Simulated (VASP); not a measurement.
Set up this calculation in VASP 6.6.1, as the native input.

```
Task                   : electric field gradients
Functional             : PBEsol
Potentials or basis    : VASP PAW PBE potentials, release 64 (Y_sv, Au)
Cutoff                 : 520 eV
k mesh                 : 10 × 10 × 10
Occupations            : fermi-dirac, width 0.05 eV
Spin                   : no spin polarisation
Dipole correction      : no
Further INCAR settings : ALGO = Normal; EDIFF = 1e-08; NBANDS = 18
```

The structure of YAu lies in POSCAR:

```
YAu
1.0
    3.5590000000      0.0000000000      0.0000000000
    0.0000000000      3.5590000000      0.0000000000
    0.0000000000      0.0000000000      3.5590000000
Y Au
1 1
Direct
    0.5000000000      0.5000000000      0.5000000000
    0.0000000000      0.0000000000      0.0000000000
```

These files were run (other wordings do the same):

INCAR

```
PREC = Accurate ; ENCUT = 520
EDIFF = 1E-8 ; ISMEAR = -1
SIGMA = 0.05 ; LREAL = F
LASPH = T ; NELM = 60
ALGO = Normal ; ISIF = 2
LWAVE = F ; LCHARG = F
GGA = PS ; LEFG = T
NBANDS = 18
```

KPOINTS

```
regular mesh
0
Gamma
  10 10 10
```

Potentials or basis: VASP PAW PBE potentials, release 64 (Y_sv, Au).

Launch:

```sh
$ cat potpaw_PBE.64/Y_sv/POTCAR potpaw_PBE.64/Au/POTCAR > POTCAR
$ mpirun -np 1 vasp_std > vasp.out
```

Results of the run:

* Pressure: -0.8 GPa
* Band gap on the k mesh: zero (bands 11 and 12 overlap by 2.68 eV)
* Largest electric field gradient by atom: zero within the noise of the run

Caveat: the PAW data sets were made with another functional, which shifts forces and pressure a little; spin-orbit coupling is left out, which moves the levels of the heavy elements.

Run time: 32 s on 1 thread of Intel(R) Xeon(R) Platinum 8488C (Sapphire Rapids), with other jobs on the host, peak memory 0.2 GiB.
